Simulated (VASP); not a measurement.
VASP runs on Ni3Si (L1_2) share one base input (PBE GGA, plane waves, VASP's PBE PAW potentials (set 64)) and change the settings named in each case.

**POSCAR**
```
Ni3Si
1
    3.5050560000     0.0000000000     0.0000000000
    0.0000000000     3.5949610000     0.0000000000
    0.0000000000     0.0000000000     3.6058960000
Si Ni
1 3
Direct
  0.0000000000   0.0000000000   0.0000000000
  0.0000000000   0.5000000000   0.5000000000
  0.5000000000   0.0000000000   0.5000000000
  0.5235490000   0.5000000000   0.0000000000
```

INCAR:
```
SYSTEM = Ni3Si
PREC = Accurate
ENCUT = 400
EDIFF = 1E-6
NELM = 100
ALGO = Normal
LREAL = .FALSE.
LASPH = .TRUE.
ISMEAR = 1
SIGMA = 0.1
GGA = PE
LMAXMIX = 4
LWAVE = .FALSE.
LCHARG = .FALSE.
ISIF = 2
```

File KPOINTS:
```
Automatic mesh
0
Gamma
8 8 8
0 0 0
```

POTCAR, in this order: Si Ni (PBE.64 set). Program: vasp_std.

```
change                         E(σ→0) (eV/atom)  pressure (GPa)  largest force (eV/Å)  −TS (eV)  electronic steps
-----------------------------  ----------------  --------------  --------------------  --------  ----------------
base run                                -5.8936           -9.81                 0.581    0.0012                16
ALGO = Fast                             -5.8936           -9.84                 0.581    0.0012                16
ALGO = VeryFast                         -5.8936           -9.90                 0.581    0.0012                23
ALGO = All                              -5.8936           -9.89                 0.581    0.0012                25
ALGO = Damped (not converged)           35.2300         1360.03                11.924   -0.0001               100
ALGO = Conjugate                        -5.8936           -9.89                 0.581    0.0012                25
```

Left out are runs that ran out of time, are held back, or changed the cell or the kind of run, fixed moments of cells without a moment, rows past the twelfth, gaps on odd meshes, pressures of charged cells and columns that move by less than the noise.

The compound is Ni3Si in the L1_2 structure. The cell was not relaxed at this level, it is distorted from the ideal structure. The run is not spin-polarised, so no magnetic state was tried.
